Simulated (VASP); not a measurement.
The run uses optB86b-vdW with VASP's PBE PAW potentials (set 64) and plane waves.

VASP ran on this input.

INCAR:
```
AGGAC=0.0
ALGO=Normal
EDIFF=1E-7
ENCUT=520
GGA=MK
ISIF=2
ISMEAR=0
LASPH=.TRUE.
LCHARG=.FALSE.
LREAL=.FALSE.
LUSE_VDW=.TRUE.
LWAVE=.FALSE.
NELM=100
PARAM1=0.1234
PARAM2=1.0
PREC=Accurate
SIGMA=0.05
SYSTEM=Li2O
```

POSCAR:
```
Li2O
1
    0.0000000000     2.3450756760     2.3450756760
    2.3450756760     0.0000000000     2.3450756760
    2.3450756760     2.3450756760     0.0000000000
Li O
2 1
Direct
  0.2500000000   0.2500000000   0.2500000000
  0.7500000000   0.7500000000   0.7500000000
  0.0000000000   0.0000000000   0.0000000000
```

File KPOINTS:
```
Automatic mesh
0
Gamma
8 8 8
0 0 0
```

POTCAR, in this order: Li_sv O (PBE.64 set). Program: vasp_std.

Question: What will the output report for the number of irreducible k-points (NKPTS), largest plane-wave count, number of space-group operations, FFT grid (NGX, NGY, NGZ)?

Answer: 
The number of irreducible k-points (NKPTS) is 29, the largest plane-wave count comes out as 725 and the number of space-group operations is 48. The FFT grid (NGX, NGY, NGZ) comes out as 28 × 28 × 28.

The compound is Li2O in the antifluorite structure. This cell is one point of a volume scan, at 1.06 of the reference volume.
